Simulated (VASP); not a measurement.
Method: LDA (Ceperley-Alder, Perdew-Zunger), VASP's LDA PAW potentials (set 64) (plane waves; VASP).

A VASP calculation is set up with these files.

INCAR:
```
! general
SYSTEM  = CsPbCl3
PREC    = Accurate
ENCUT   = 400
LREAL   = .FALSE.
LASPH   = .TRUE.

! electronic loop
EDIFF   = 1E-8
NELM    = 100
ALGO    = Normal
LMAXMIX = 4

! smearing
ISMEAR  = 0
SIGMA   = 0.05

! ions
IBRION  = 1
NSW     = 30
ISIF    = 2
EDIFFG  = -0.001

! output
LWAVE   = .FALSE.
LCHARG  = .FALSE.
```

File KPOINTS:
```
Automatic mesh
0
Gamma
4 4 4
0 0 0
```

POSCAR:
```
CsPbCl3
1
    5.5267334783     0.0000000000    -0.0000000000
    0.0000000000     5.5267334783    -0.0000000000
    0.0000000000     0.0000000000     5.5267334783
Cs Pb Cl
1 1 3
Direct
  0.0000000000   0.0000000000   0.0000000000
  0.5000000000   0.5000000000   0.5000000000
  0.0000000000   0.5000000000   0.5000000000
  0.5000000000   0.0000000000   0.5000000000
  0.5000000000   0.5000000000   0.0000000000
```

POTCAR, in this order: Cs_sv Pb_d Cl (LDA.64 set). Program: vasp_std.

Output of the run:

OUTCAR:
```
 ion  position               nearest neighbor table
   1  0.000  0.000  0.000-
   2  0.500  0.500  0.500-   3 2.76   4 2.76   5 2.76   5 2.76   4 2.76   3 2.76
   3  0.000  0.500  0.500-   2 2.76   2 2.76
   4  0.500  0.000  0.500-   2 2.76   2 2.76
   5  0.500  0.500  0.000-   2 2.76   2 2.76
  LATTYP: Found a simple cubic cell.
 ALAT       =     5.5267334783
 Subroutine PRICEL returns:
 Original cell was already a primitive cell.
 Subroutine GETGRP returns: Found 48 space group operations
The static configuration has the point symmetry O_h .
The dynamic configuration has the point symmetry O_h .
 Subroutine INISYM returns: Found 48 space group operations
 Subroutine IBZKPT returns following result:
 Found     10 irreducible k-points:

 Following reciprocal coordinates:
            Coordinates               Weight
  0.000000  0.000000  0.000000      1.000000
  0.250000  0.000000  0.000000      6.000000
  0.500000  0.000000  0.000000      3.000000
  0.250000  0.250000  0.000000     12.000000
  0.500000  0.250000  0.000000     12.000000
  0.500000  0.500000  0.000000      3.000000
  0.250000  0.250000  0.250000      8.000000
  0.500000  0.250000  0.250000     12.000000
  0.500000  0.500000  0.250000      6.000000
  0.500000  0.500000  0.500000      1.000000
   k-points           NKPTS =     10   k-points in BZ     NKDIM =     10   number of bands    NBANDS=     26
   number of dos      NEDOS =    301   number of ions     NIONS =      5
   total plane-waves  NPLWV =  46656
   dimension x,y,z NGX =    36 NGY =   36 NGZ =   36
   dimension x,y,z NGXF=    72 NGYF=   72 NGZF=   72
   ions per type =               1   1   3
   PREC   = accura    normal or accurate (medium, high low for compatibility)
   ISTART =      0    job   : 0-new  1-cont  2-samecut
   ICHARG =      2    charge: 1-file 2-atom 10-const
   ISPIN  =      1    spin polarized calculation?
   LNONCOLLINEAR =      F non collinear calculations
...
```

**OSZICAR**
```
       N       E                     dE             d eps       ncg     rms          rms(c)
DAV:   1     0.384955299331E+03    0.38496E+03   -0.17341E+04   520   0.129E+03
DAV:   2     0.212249724358E+02   -0.36373E+03   -0.35608E+03   670   0.331E+02
DAV:   3    -0.184249586808E+02   -0.39650E+02   -0.39321E+02   600   0.119E+02
DAV:   4    -0.201048302915E+02   -0.16799E+01   -0.16750E+01   696   0.322E+01
DAV:   5    -0.201553083291E+02   -0.50478E-01   -0.50450E-01   692   0.421E+00    0.567E+00
DAV:   6    -0.194577793010E+02    0.69753E+00   -0.15701E+00   686   0.131E+01    0.368E+00
DAV:   7    -0.194069348549E+02    0.50844E-01   -0.49584E-01   784   0.436E+00    0.169E+00
DAV:   8    -0.194028451039E+02    0.40898E-02   -0.66318E-02   800   0.216E+00    0.265E-01
DAV:   9    -0.194004365991E+02    0.24085E-02   -0.13585E-02   742   0.964E-01    0.103E-01
DAV:  10    -0.194005169699E+02   -0.80371E-04   -0.12317E-03   708   0.246E-01    0.277E-02
DAV:  11    -0.194005095008E+02    0.74690E-05   -0.10389E-04   686   0.709E-02    0.935E-03
DAV:  12    -0.194005085683E+02    0.93247E-06   -0.15447E-05   728   0.548E-02    0.554E-03
DAV:  13    -0.194005084516E+02    0.11671E-06   -0.19274E-06   652   0.941E-03    0.199E-03
DAV:  14    -0.194005084127E+02    0.38973E-07   -0.20208E-07   720   0.551E-03    0.937E-04
DAV:  15    -0.194005084111E+02    0.15239E-08   -0.79264E-09   424   0.956E-04
   1 F= -.19400508E+02 E0= -.19400508E+02  d E =-.194005E+02
```

File OUTCAR:
```
------------------------ aborting loop because EDIFF is reached ----------------------------------------
  FORCE on cell =-STRESS in cart. coord.  units (eV):
  Direction    XX          YY          ZZ          XY          YZ          ZX
  --------------------------------------------------------------------------------------
  Total        0.0314129      0.0314129      0.0314129      0.0000000     -0.0000000      0.0000000
  in kB        0.2981354      0.2981354      0.2981354      0.0000000     -0.0000000      0.0000000
  external PRESSURE =       0.2981354 kB  Pullay stress =       0.0000000 kB
  volume of cell :      168.81
      direct lattice vectors                 reciprocal lattice vectors
     5.526733478  0.000000000  0.000000000     0.180938705  0.000000000  0.000000000
     0.000000000  5.526733478  0.000000000     0.000000000  0.180938705  0.000000000
     0.000000000  0.000000000  5.526733478     0.000000000  0.000000000  0.180938705
 POSITION                                       TOTAL-FORCE (eV/Angst)
 -----------------------------------------------------------------------------------
      0.00000      0.00000      0.00000         0.000000      0.000000      0.000000
      2.76337      2.76337      2.76337         0.000000      0.000000      0.000000
      0.00000      2.76337      2.76337         0.000000      0.000000      0.000000
      2.76337      0.00000      2.76337         0.000000      0.000000      0.000000
      2.76337      2.76337      0.00000         0.000000      0.000000      0.000000
 -----------------------------------------------------------------------------------
    total drift:                                0.000000      0.000000      0.000000
  FREE ENERGIE OF THE ION-ELECTRON SYSTEM (eV)
  ---------------------------------------------------
  free  energy   TOTEN  =       -19.4005084111 eV

  energy  without entropy=      -19.4005084111  energy(sigma->0) =      -19.40050841

 reached required accuracy - stopping structural energy minimisation
```
(Selected blocks of OUTCAR.)

File OUTCAR:
```
 val. band max:        2.1416426940   @ k =   0.5000   0.5000   0.5000

 cond. band min:       3.6500692352   @ k =   0.5000   0.5000   0.5000


 Fermi energy:         2.4077526338

 k-point     1 :       0.0000    0.0000    0.0000
  band No.  band energies     occupation
      1     -19.3732      2.00000
      2     -14.9013      2.00000
      3     -14.9013      2.00000
      4     -14.5844      2.00000
      5     -14.5844      2.00000
      6     -14.5844      2.00000
      7     -13.3634      2.00000
      8     -12.3098      2.00000
      9     -12.3098      2.00000
     10      -6.1965      2.00000
     11      -6.1965      2.00000
     12      -6.1965      2.00000
     13      -4.7161      2.00000
     14      -3.0223      2.00000
     15      -3.0223      2.00000
     16      -3.0223      2.00000
     17      -0.8343      2.00000
     18      -0.8343      2.00000
     19      -0.8343      2.00000
     20      -0.6986      2.00000
     21      -0.6986      2.00000
     22      -0.6986      2.00000
     23       4.8704      0.00000
     24       5.8192      0.00000
     25       5.8192      0.00000
     26       6.8114      0.00000

 k-point     2 :       0.2500    0.0000    0.0000
  band No.  band energies     occupation
      1     -19.3716      2.00000
      2     -14.9011      2.00000
      3     -14.8395      2.00000
      4     -14.5853      2.00000
      5     -14.5853      2.00000
      6     -14.5843      2.00000
      7     -13.2740      2.00000
      8     -12.5137      2.00000
      9     -12.3084      2.00000
     10      -6.1829      2.00000
     11      -6.1806      2.00000
     12      -6.1806      2.00000
     13      -5.4132      2.00000
     14      -2.9882      2.00000
     15      -2.9882      2.00000
     16      -1.8933      2.00000
     17      -0.9088      2.00000
     18      -0.8901      2.00000
     19      -0.8901      2.00000
     20      -0.7654      2.00000
     21      -0.7654      2.00000
     22      -0.5785      2.00000
...
```

Unless said otherwise, spin-orbit coupling is left out, though it shifts the bands of the heavy elements here.

The structure comes from a computed database's CsPbCl3 entry (Pm-3m); how it stands against other phases isn't given here. It was relaxed first, which changed the volume by -8 %. The start is the result of an earlier pass.
